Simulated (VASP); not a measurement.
Method: PBEsol GGA, VASP's PBE PAW potentials (set 64) (plane waves; VASP 6.6.1).

Gaps are without spin-orbit coupling.

Question: Order these relaxed crystals by band gap, smallest first: SrCl2, Fm-3m (225); Cd2TeSe, P3m1 (156); CsAu, Pm-3m (221); ZnSe, F-43m (216).

Answer: Cd2TeSe, P3m1 (156) (0.16 eV), CsAu, Pm-3m (221) (0.77 eV), ZnSe, F-43m (216) (1.24 eV), SrCl2, Fm-3m (225) (5.22 eV)
